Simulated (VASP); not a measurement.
Consider the following.

```
ZrGe2
1.0
    1.89465    -7.48750     0.00000
    1.89465     7.48750     0.00000
    0.00000     0.00000     3.76060
Ge Zr
4 2
Direct
  0.25000   0.75000   0.25000
  0.75000   0.25000   0.75000
  0.55900   0.44100   0.25000
  0.44100   0.55900   0.75000
  0.89400   0.10600   0.25000
  0.10600   0.89400   0.75000
```

These are LDA (Ceperley-Alder, Perdew-Zunger), VASP's LDA PAW potentials (set 64) (plane waves; VASP) values and carry that method's errors. Settings: 300 eV cut-off, 4×4×4 Γ-centred mesh, Fermi-Dirac smearing of 0.10 eV, potentials Ge_d Zr_sv.

At this cut-off the stress carries a Pulay error, which pulls relaxed volumes low.

**Question.** Give the stress tensor in GPa (positive for a compressed cell).

**Answer.** 
```
-3.03   0.00   0.00
 0.00  -5.50   0.00
 0.00   0.00  -2.79
```
The pressure is its mean diagonal, -3.77 GPa.

The structure comes from a measured ZrGe2 entry of the Crystallography Open Database, whose conditions weren't checked. The cell was not relaxed at this level. The k-mesh is coarse (spacing up to 0.43 per Å, 2π included), so the numbers may not be converged in it.
